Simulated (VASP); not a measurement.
Input:

```
CELL_PARAMETERS angstrom
      4.13124     0.00000     0.00000
     -2.06562     3.57776     0.00000
      0.00000     0.00000    23.04642
ATOMIC_POSITIONS crystal
  Bi 0.33333 0.66667 0.41631
  Bi 0.00000 0.00000 0.58369
  Se 0.00000 0.00000 0.34786
  Se 0.66667 0.33333 0.50000
  Se 0.33333 0.66667 0.65214
```

Level of theory: PBE GGA with D3 dispersion (Becke-Johnson damping), VASP's PBE PAW potentials (set 64) (plane waves; VASP). Run with PREC = Normal, 400 eV cut-off, 12×12×1 Γ-centred mesh, Gaussian smearing of 0.050 eV, potentials Bi_d Se.

Q: Predict the energy per atom (σ→0).

A: 
```
Property                        Value
---------------------  --------------
energy per atom (σ→0)  -4359 meV/atom
```

Total energies compare only between runs with the same potentials, cut-off and functional.

The cell is a sheet with vacuum, built from Bi2Se3 (tetradymite).
